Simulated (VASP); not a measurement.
# CsNaBr2 (alpha-NaFeO2 type (invented)) (R-3m) in VASP: further runs

CsNaBr2 (alpha-NaFeO2 type (invented)) is run at these levels: PBEsol; tasks: single point, relaxation of cell and atoms.

All numbers are computed with VASP 6.6.1; they aren't measurements. Logs are shortened: lines on timing, memory, paths and dates and some standing lists are left out, and cuts for length are marked.

## 1. The cell of the first run

Symmetry: R-3m, No. 166, trigonal system. Conventional cell: a = 4.587 Å, b = 4.587 Å, c = 23.462 Å, α = 90.00°, β = 90.00°, γ = 120.00°. Na (site symmetry -3m) has 6 Br at 3.08 Å within 4.1 Å. Within 4.8 Å of Cs (site symmetry -3m) lie 6 Br at 3.53 Å and 6 Cs at 4.59 Å and 6 Na at 4.72 Å. Br (site symmetry 3m) has 3 Na at 3.08 Å and 3 Cs at 3.53 Å and 3 Br at 4.12 Å within 4.2 Å.

## 2. Single point, PBEsol (strain hydro of +0.005, then relaxed in part)

Input file INCAR:

```
  ALGO = Normal
  EDIFF = 1E-7
  ENCUT = 520
  GGA = PS
  ISIF = 2
  ISMEAR = 0
  LASPH = T
  LCHARG = T
  LELF = T
  LREAL = F
  LVHAR = T
  LWAVE = F
  NBANDS = 23
  NELM = 100
  PREC = Accurate
  SIGMA = 0.01
```

Input file KPOINTS:

```
k-points
0
Gamma
  6 6 6
```

Input file POSCAR:

```
CsNaBr2
1.0
    2.2936059398      1.3242141775      7.8207096002
   -2.2936059398      1.3242141775      7.8207096002
    0.0000000000     -2.6484278428      7.8207096869
Na Cs Br
1 1 2
Direct
    1.0000000000      0.0000000000      0.0000000000
    0.5000000000      0.5000000000      0.5000000000
    0.2660921330      0.2660921330      0.2660921330
    0.7339078670      0.7339078670      0.7339078670
```

Potentials or basis: VASP PAW PBE potentials, release 64 (Na_pv, Cs_sv, Br).

Command:

```console
$ cat potpaw_PBE.64/Na_pv/POTCAR potpaw_PBE.64/Cs_sv/POTCAR potpaw_PBE.64/Br/POTCAR > POTCAR
$ mpirun -np 1 vasp_std > vasp.out
```

OUTCAR:

```text
EDIFF = 1E-7
   ENCUT = 520
   GGA = PS
   ISIF = 2
   ISMEAR = 0
   LASPH = T
   LREAL = F
   NELM = 100
   PREC = Accurate

 ion  position               nearest neighbor table
   1  0.000  0.000  0.000-
   2  0.500  0.500  0.500-
   3  0.266  0.266  0.266-
   4  0.734  0.734  0.734-

  LATTYP: Found a trigonal (rhomboedric) cell.
 ALAT       =     8.2569770525
 COS(alpha) =     0.8456788505

  Lattice vectors:

 A1 = (   2.2936059398,   1.3242141775,   7.8207096002)
 A2 = (  -2.2936059398,   1.3242141775,   7.8207096002)
 A3 = (   0.0000000000,  -2.6484278428,   7.8207096869)

Analysis of symmetry for initial positions (statically):
=====================================================================
 Subroutine PRICEL returns:
 Original cell was already a primitive cell.

 Routine SETGRP: Setting up the symmetry group for a
 trigonal (rhombohedral) supercell.

 Subroutine GETGRP returns: Found 12 space group operations
 (whereof 12 operations were pure point group operations)
 out of a pool of 12 trial point group operations.

The static configuration has the point symmetry D_3d.

Analysis of symmetry for dynamics (positions and initial velocities):
=====================================================================
 Subroutine PRICEL returns:
 Original cell was already a primitive cell.

 Routine SETGRP: Setting up the symmetry group for a
 trigonal (rhombohedral) supercell.

 Subroutine GETGRP returns: Found 12 space group operations
 (whereof 12 operations were pure point group operations)
 out of a pool of 12 trial point group operations.

The dynamic configuration has the point symmetry D_3d.

 Subroutine INISYM returns: Found 12 space group operations
 (whereof 12 operations are pure point group operations),
 and found     1 'primitive' translations

----------------------------------------------------------------------------------------

                                     Primitive cell

  volume of cell :     142.5195

  direct lattice vectors                    reciprocal lattice vectors
     2.293605940  1.324214178  7.820709600     0.217997343  0.125860825  0.042621875
    -2.293605940  1.324214178  7.820709600    -0.217997343  0.125860825  0.042621875
     0.000000000 -2.648427843  7.820709687     0.000000000 -0.251721648  0.042621884

  length of vectors
     8.256977053  8.256977053  8.256977052     0.255304550  0.255304550  0.255304550

  position of ions in fractional coordinates (direct lattice)
     0.000000000  0.000000000  0.000000000
     0.500000000  0.500000000  0.500000000
     0.266092133  0.266092133  0.266092133
     0.733907867  0.733907867  0.733907867

  ion indices of the primitive-cell ions
   primitive index   ion index
                 1           1
                 2           2
                 3           3
                 4           4

----------------------------------------------------------------------------------------

 KPOINTS: k-points

Automatic generation of k-mesh.
 Grid dimensions read from file:
 generate k-points for:    6    6    6

 Generating k-lattice:

  Cartesian coordinates                     Fractional coordinates (reciprocal lattice)
     0.036332890  0.020976804  0.007103646     0.166666667  0.000000000  0.000000000
    -0.036332890  0.020976804  0.007103646     0.000000000  0.166666667  0.000000000
     0.000000000 -0.041953608  0.007103647     0.000000000  0.000000000  0.166666667

  Length of vectors
     0.042550758  0.042550758  0.042550758

  Shift w.r.t. Gamma in fractional coordinates (k-lattice)
     0.000000000  0.000000000  0.000000000

 Subroutine IBZKPT returns following result:
 ===========================================

 Found     32 irreducible k-points:

 Following reciprocal coordinates:
            Coordinates               Weight
  0.000000  0.000000  0.000000      1.000000
  0.166667  0.000000  0.000000      6.000000
  0.333333 -0.000000  0.000000      6.000000
  0.500000  0.000000  0.000000      3.000000
  0.166667  0.166667  0.000000      6.000000
  0.333333  0.166667 -0.000000     12.000000
[... 16 lines left out ...]
  0.500000  0.500000  0.166667      6.000000
 -0.333333  0.500000  0.166667     12.000000
 [... further k-points ...]
   k-points           NKPTS =     32   k-points in BZ     NKDIM =     32   number of bands    NBANDS=     23
   number of dos      NEDOS =    301   number of ions     NIONS =      4
   total plane-waves  NPLWV = 262144
   dimension x,y,z NGX =    64 NGY =   64 NGZ =   64
   dimension x,y,z NGXF=   128 NGYF=  128 NGZF=  128
   ions per type =               1   1   2
   NGX,Y,Z   is equivalent  to a cutoff of  12.89, 12.89, 12.89 a.u.
   NGXF,Y,Z  is equivalent  to a cutoff of  25.77, 25.77, 25.77 a.u.
 SYSTEM =  unknown system
   PREC   = accura    normal or accurate (medium, high low for compatibility)
   ISTART =      0    job   : 0-new  1-cont  2-samecut
   ICHARG =      2    charge: 1-file 2-atom 10-const
[... 39 lines left out ...]
  energy-cutoff  :      520.00
  volume of cell :      142.52
 maximum number of plane-waves:      3869
 NGX is ok and might be reduce to    64
   NGX = 31   NGY = 31   NGZ = 31

 number of electron      30.0000005 magnetization

 Free energy of the ion-electron system (eV)
  ---------------------------------------------------
  ext. energy  EPLUGINS =         0.00000000
  ---------------------------------------------------
  free energy    TOTEN  =       -12.56333300 eV

  energy without entropy =      -12.56333300  energy(sigma->0) =      -12.56333300

 E-fermi :  -0.8480     XC(G=0):  -7.8004

 val. band max:       -0.9521510772   @ k =   0.0000   0.0000   0.0000
 cond. band min:       2.9574176411   @ k =   0.0000   0.0000   0.0000
 fundamental gap:      3.9095687183
 Fermi energy:        -0.8480252341

 k-point     1 :       0.0000    0.0000    0.0000
  band No.  band energies     occupation
      1     -22.5032      2.00000
      2     -22.4775      2.00000
      3     -22.4775      2.00000
      4     -20.5595      2.00000
      5     -13.4674      2.00000
      6     -13.3649      2.00000
[... 15 lines left out ...]
     22       7.1035      0.00000
     23       8.3142      0.00000

 k-point     2 :       0.1667    0.0000    0.0000
  band No.  band energies     occupation
      1     -22.5029      2.00000
      2     -22.4787      2.00000
      3     -22.4777      2.00000
      4     -20.5470      2.00000
      5     -13.4498      2.00000
      6     -13.3490      2.00000
[... 15 lines left out ...]
     22       7.2176      0.00000
     23       7.6076      0.00000

 k-point     3 :       0.3333   -0.0000    0.0000
  band No.  band energies     occupation
      1     -22.5023      2.00000
      2     -22.4809      2.00000
      3     -22.4782      2.00000
      4     -20.5218      2.00000
      5     -13.4007      2.00000
      6     -13.3313      2.00000
[... 15 lines left out ...]
     22       7.4595      0.00000
     23       7.4945      0.00000

 k-point     4 :       0.5000    0.0000    0.0000
  band No.  band energies     occupation
      1     -22.5020      2.00000
      2     -22.4821      2.00000
      3     -22.4784      2.00000
      4     -20.5090      2.00000
      5     -13.3543      2.00000
      6     -13.3444      2.00000
[... 15 lines left out ...]
     22       7.4788      0.00000
     23       8.6331      0.00000

 k-point     5 :       0.1667    0.1667    0.0000
  band No.  band energies     occupation
      1     -22.5029      2.00000
      2     -22.4787      2.00000
      3     -22.4777      2.00000
      4     -20.5470      2.00000
      5     -13.4560      2.00000
      6     -13.3425      2.00000
[... 434 lines left out ...]
 k-point    22 :      -0.1667    0.3333    0.1667
  band No.  band energies     occupation
      1     -22.5020      2.00000
      2     -22.4815      2.00000
      3     -22.4790      2.00000
      4     -20.5091      2.00000
      5     -13.3783      2.00000
      6     -13.3197      2.00000
[... 15 lines left out ...]
     22       7.7779      0.00000
     23       8.1866      0.00000

 k-point    23 :       0.5000    0.5000    0.1667
  band No.  band energies     occupation
      1     -22.5023      2.00000
      2     -22.4809      2.00000
      3     -22.4782      2.00000
      4     -20.5217      2.00000
      5     -13.4168      2.00000
      6     -13.3154      2.00000
[... 15 lines left out ...]
     22       7.5152      0.00000
     23       7.9957      0.00000

 k-point    24 :      -0.3333    0.5000    0.1667
  band No.  band energies     occupation
      1     -22.5020      2.00000
      2     -22.4814      2.00000
      3     -22.4790      2.00000
      4     -20.5090      2.00000
      5     -13.3745      2.00000
      6     -13.3242      2.00000
[... 15 lines left out ...]
     22       8.0541      0.00000
     23       8.3261      0.00000

 [... further k-points ...]

------------------------ aborting loop because EDIFF is reached ----------------------------------------

  FORCE on cell =-STRESS in cart. coord.  units (eV):
  Direction    XX          YY          ZZ          XY          YZ          ZX
  --------------------------------------------------------------------------------------
  -------------------------------------------------------------------------------------
  Total       -0.1571791     -0.1571791     -0.1891188      0.0000000     -0.0000000      0.0000000
  in kB       -1.7669774     -1.7669774     -2.1260373      0.0000000     -0.0000000      0.0000000
  external PRESSURE =      -1.8866640 kB  Pullay stress =       0.0000000 kB

 VOLUME and BASIS-vectors are now :
 -----------------------------------------------------------------------------
  energy-cutoff  :      520.00
  volume of cell :      142.52
      direct lattice vectors                 reciprocal lattice vectors
     2.293605940  1.324214178  7.820709600     0.217997343  0.125860825  0.042621875
    -2.293605940  1.324214178  7.820709600    -0.217997343  0.125860825  0.042621875
     0.000000000 -2.648427843  7.820709687     0.000000000 -0.251721648  0.042621884

 POSITION                                       TOTAL-FORCE (eV/Angst)
 -----------------------------------------------------------------------------------
      0.00000      0.00000      0.00000         0.000000      0.000000      0.000000
      0.00000      0.00000     11.73106         0.000000      0.000000      0.000000
      0.00000      0.00000      6.24309         0.000000      0.000000      0.005390
      0.00000      0.00000     17.21904         0.000000     -0.000000     -0.005390
 -----------------------------------------------------------------------------------
    total drift:                                0.000000      0.000000     -0.000000

  FREE ENERGIE OF THE ION-ELECTRON SYSTEM (eV)
  ---------------------------------------------------
  free  energy   TOTEN  =       -12.5633329966 eV

  energy  without entropy=      -12.5633329966  energy(sigma->0) =      -12.56333300
```

Wall time 3.2 min (1 thread of Intel Xeon 6975P-C (Granite Rapids), shared host); peak memory 0.61 GiB.

What came out:

- Free energy: -12.5633 eV
- Pressure: -0.2 GPa
- Largest force: 0.005 eV/Å
- Band gap on the k mesh: 3.91 eV

Forces on the atoms (eV/Å):
```
Na   0.000  0.000  0.000
Cs   0.000  0.000  0.000
Br   0.000  0.000  0.005
Br   0.000  0.000 -0.005
```

Caveat: the cell differs from its parent crystal (strain hydro of +0.005, then relaxed in part); the PAW data sets were made with another functional, which shifts forces and pressure a little; spin-orbit coupling is left out, which moves the levels of the heavy elements. A k mesh can miss the band edges.

## 3. Single point, PBEsol

This run uses another cell than the first one, of 35.97 Å³/atom.

Input file INCAR:

```
SYSTEM = CsNaBr2
ALGO = Normal
EDIFF = 1E-6
ENCUT = 520
GGA = PS
ISIF = 2
ISMEAR = 0
LASPH = .True.
LCHARG = .False.
LREAL = .False.
LWAVE = .False.
NBANDS = 23
NELM = 60
PREC = Accurate
SIGMA = 0.1
```

Input file KPOINTS:

```
k-points
0
Gamma
  6 6 6
  0 0 0
```

Input file POSCAR:

```
CsNaBr2
1.0
    2.3190758519      1.3389192360      7.7235473702
   -2.3190758519      1.3389192360      7.7235473702
    0.0000000000     -2.6778379660      7.7235474579
Na Cs Br
1 1 2
Direct
    1.0000000000      0.0000000000      0.0000000000
    0.5000000000      0.5000000000      0.5000000000
    0.2663624361      0.2663624361      0.2663624361
    0.7336375639      0.7336375639      0.7336375639
```

Potentials or basis: VASP PAW PBE potentials, release 64 (Na_pv, Cs_sv, Br).

Command:

```console
$ cat potpaw_PBE.64/Na_pv/POTCAR potpaw_PBE.64/Cs_sv/POTCAR potpaw_PBE.64/Br/POTCAR > POTCAR
$ mpirun -np 1 vasp_std > vasp.out
```

Wall time 2.6 min (1 thread of Intel Xeon 6975P-C (Granite Rapids), shared host); peak memory 0.61 GiB.

The run converged. Its results:

```
Free energy            : -12.5601 eV
Pressure               : -0.3 GPa
Largest force          : 0.005 eV/Å
Band gap on the k mesh : 3.87 eV
```

Forces in eV/Å, atoms in the order of the input:
```
Na   0.000  0.000  0.000
Cs   0.000  0.000  0.000
Br   0.000  0.000 -0.005
Br   0.000  0.000  0.005
```

Stress tensor (GPa, compression positive):
```
-0.37  0.00  0.00
 0.00 -0.37  0.00
 0.00  0.00 -0.16
```

Levels at points of the mesh, in eV from the valence-band top:
```csv
k point,band 12,band 13,band 14,band 15,band 16,band 17,band 18,band 19
"(0.00, 0.00, 0.00)",-0.51,-0.16,-0.16,0.00,3.87,5.81,6.17,6.78
"(0.50, 0.00, 0.00)",-0.76,-0.70,-0.22,-0.13,5.12,6.47,6.67,8.07
"(0.50, 0.50, 0.00)",-0.57,-0.51,-0.43,-0.30,4.88,6.35,6.55,7.92
"(0.50, 0.50, 0.50)",-0.37,-0.37,-0.31,-0.31,5.12,5.24,5.50,6.96
```

Caveat: the PAW data sets were made with another functional, which shifts forces and pressure a little; spin-orbit coupling is left out, which moves the levels of the heavy elements.

## 4. Relaxation of cell and atoms, PBEsol

This run uses another cell than the first one, of 36.10 Å³/atom.

Input file INCAR:

```
PREC = Accurate
ENCUT = 600
EDIFF = 1E-6
ISMEAR = 0
SIGMA = 0.1
LREAL = False
LASPH = True
NELM = 100
ALGO = Normal
ISIF = 3
LWAVE = False
LCHARG = False
GGA = PS
IBRION = 2
NSW = 100
EDIFFG = -0.05
```

Input file KPOINTS:

```
regular mesh
0
Gamma
  6 6 6
```

Input file POSCAR:

```
CsNaBr2
1.0
    2.3369880000      1.3492610000      7.6325710000
   -2.3369880000      1.3492610000      7.6325710000
    0.0000000000     -2.6985210000      7.6325710000
Na Cs Br
1 1 2
Direct
    1.0000000000      0.0000000000      0.0000000000
    0.5000000000      0.5000000000      0.5000000000
    0.2500000000      0.2500000000      0.2500000000
    0.7500000000      0.7500000000      0.7500000000
```

Command:

```console
$ cat potpaw_PBE.64/Na_pv/POTCAR potpaw_PBE.64/Cs_sv/POTCAR potpaw_PBE.64/Br/POTCAR > POTCAR
$ mpirun -np 1 vasp_std > vasp.out
```

It took 27 min on 1 thread of Intel Xeon 6975P-C (Granite Rapids), shared host; peak memory 0.83 GiB.

Results (log left out):

```yaml
Free_energy: -12.5638 eV
Relaxed_volume: 35.25 Å³/atom
Relaxed_cell: a = 8.163 Å, b = 8.163 Å, c = 8.163 Å, α = 32.68°, β = 32.68°, γ = 32.68°
Space_group_after_relaxing_to_0.1_Å: R-3m (No. 166)
Energy_gained_by_relaxing: 95.2 meV/atom
Ionic_steps: 10
Pressure_after_relaxing: 0.0 GPa
Largest_force_after_relaxing: 0.033 eV/Å
Band_gap_on_the_k_mesh: 3.90 eV
```

Forces on the atoms (eV/Å):
```
Na   0.000  0.000  0.000
Cs   0.000  0.000  0.000
Br   0.000  0.000 -0.033
Br   0.000  0.000  0.033
```

Stress tensor (GPa, compression positive):
```
-0.07  0.00  0.00
 0.00 -0.07  0.00
 0.00  0.00  0.06
```

Step by step:
```
step  energy change (eV)  largest force (eV/Å)  pressure (GPa)  volume (Å³)
   1              0.0000                0.9994            1.31       144.40
   2             -0.1138                0.7468            0.24       150.67
   3             -0.1765                0.4570           -0.86       159.96
   4             -0.2356                0.4098           -0.73       156.01
   5             -0.3571                0.2157           -0.14       144.55
   6             -0.1518                0.6197            2.86       123.31
   7             -0.3717                0.1460            0.18       140.68
   8             -0.3745                0.0730            0.42       138.07
   9             -0.3747                0.0852            0.39       138.49
  10             -0.3809                0.0333           -0.03       141.00
```

Final structure:
```
Na Cs Br
1.0
     2.29623    1.32573    7.71990
    -2.29623    1.32573    7.71990
     0.00000   -2.65145    7.71990
Na Cs Br
1 1 2
Direct
  0.00000 0.00000 0.00000
  0.50000 0.50000 0.50000
  0.26698 0.26698 0.26698
  0.73302 0.73302 0.73302
```

Levels at points of the mesh, in eV from the valence-band top:
```tsv
k point	band 13	band 14	band 15	band 16	band 17	band 18
(0.00, 0.00, 0.00)	-0.16	-0.16	0.00	3.90	5.75	6.19
(0.50, 0.00, 0.00)	-0.73	-0.22	-0.14	5.06	6.48	6.73
(0.50, 0.50, 0.00)	-0.54	-0.44	-0.32	4.81	6.40	6.59
(0.50, 0.50, 0.50)	-0.38	-0.30	-0.30	5.09	5.31	5.48
```

Caveat: the PAW data sets were made with another functional, which shifts forces and pressure a little; spin-orbit coupling is left out, which moves the levels of the heavy elements; the relaxation stopped at a loose force limit of 0.05 eV/Å, so its end isn't a converged minimum.

## 5. Overview

| task | cell | cutoff (eV) | smearing | gap on the mesh (eV) | pressure (GPa) | largest force (eV/Å) |
| --- | --- | --- | --- | --- | --- | --- |
| single point | a = 8.257 Å, angles 32.3°, 4 atoms, atomic positions A | 520 | gaussian 0.01 eV | 3.91 | -0.2 | 0.01 |
| single point | a = 8.175 Å, angles 33.0°, 4 atoms, atomic positions B | 520 | gaussian 0.1 eV | 3.87 | -0.3 | - |
| relaxation of cell and atoms | relaxed from a = 8.096 Å, angles 33.6°, 4 atoms, atomic positions C | 600 | gaussian 0.1 eV | 3.90 | 0.0 | 0.03 |

Alike in all rows: level PBEsol; potentials or basis VASP PAW PBE potentials, release 64 (Na_pv, Cs_sv, Br); no spin polarisation; k mesh 6 × 6 × 6.

Caveats: the PAW data sets were made with another functional, which shifts forces and pressure a little; spin-orbit coupling is left out, which moves the levels of the heavy elements; the relaxation stopped at a loose force limit of 0.05 eV/Å, so its end isn't a converged minimum (at least some runs).

Total energies depend on the potentials used, so only differences within one code and one set of settings carry meaning.
